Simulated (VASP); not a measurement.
Wanted: the native input for a VASP 6.6.1 run.

| Property | Result |
| --- | --- |
| Task | density of states |
| Functional | PBE |
| Dispersion | D3(BJ) |
| Potentials or basis | VASP PAW PBE potentials, release 64 (La, N) |
| Cutoff | 520 eV |
| k mesh | 12 × 12 × 1 |
| Occupations | gaussian, width 0.1 eV |
| Spin | no spin polarisation |
| Dipole correction | yes |
| k mesh for the DOS | 18 × 18 × 1 |
| Occupations for the DOS | tetrahedron |
| Further INCAR settings | ALGO = Normal; EDIFF = 1e-06 |

The system is LaN, a slab with vacuum.

```
La N
1.0
     4.02485    0.00000    0.00000
    -2.01243    3.48562    0.00000
     0.00000    0.00000   28.00000
La N
1 1
Direct
  0.33333 0.66667 0.49855
  0.66667 0.33333 0.50145
```

The cell was built by a generator and needn't be a form met in nature.

The input as run:

POSCAR

```
LaN
1.0
    4.0248520808      0.0000000000      0.0000000000
   -2.0124260404      3.4856241484      0.0000000000
    0.0000000000      0.0000000000     28.0000000000
La N
1 1
Direct
    0.3333333333      0.6666666667      0.4985495128
    0.6666666667      0.3333333333      0.5014504872
```

INCAR.step1

```
SYSTEM = LaN
PREC = Accurate
ENCUT = 520
EDIFF = 1E-6
ISMEAR = 0
SIGMA = 0.1
LREAL = .False.
LASPH = .True.
NELM = 100
ALGO = Normal
ISIF = 2
LWAVE = .False.
LCHARG = .True.
LMAXMIX = 6
LDIPOL = .True.
IDIPOL = 3
DIPOL = 0.5 0.5 0.500
GGA = PE
IVDW = 12
NBANDS = 15
```

KPOINTS.step1

```
regular mesh
0
Gamma
  12 12 1
  0 0 0
```

INCAR.step2

```
SYSTEM = LaN
PREC = Accurate
ENCUT = 520
EDIFF = 1E-6
ISMEAR = -5
SIGMA = 0.1
LREAL = .False.
LASPH = .True.
NELM = 100
ALGO = Normal
ISIF = 2
LWAVE = .False.
LCHARG = .False.
LMAXMIX = 6
LDIPOL = .True.
IDIPOL = 3
DIPOL = 0.5 0.5 0.500
GGA = PE
IVDW = 12
LORBIT = 11
NEDOS = 2001
ICHARG = 11
```

KPOINTS.step2

```
regular mesh
0
Gamma
  18 18 1
  0 0 0
```

Potentials or basis: VASP PAW PBE potentials, release 64 (La, N).

Command:

```console
$ cat potpaw_PBE.64/La/POTCAR potpaw_PBE.64/N/POTCAR > POTCAR
$ cp INCAR.step1 INCAR
$ cp KPOINTS.step1 KPOINTS
$ mpirun -np 1 vasp_std > vasp.out
$ cp INCAR.step2 INCAR
$ cp KPOINTS.step2 KPOINTS
$ mpirun -np 1 vasp_std > vasp.out
```

Results of the run:

```json
{"Valence electrons inside the program's atomic spheres": "La 8.75; N 3.65", "Dispersion energy per atom": "-0.097 eV"}
```

It took 3.8 min on 1 thread of Intel(R) Xeon(R) 6975P-C (Granite Rapids), with other jobs on the host, peak memory 0.58 GiB.
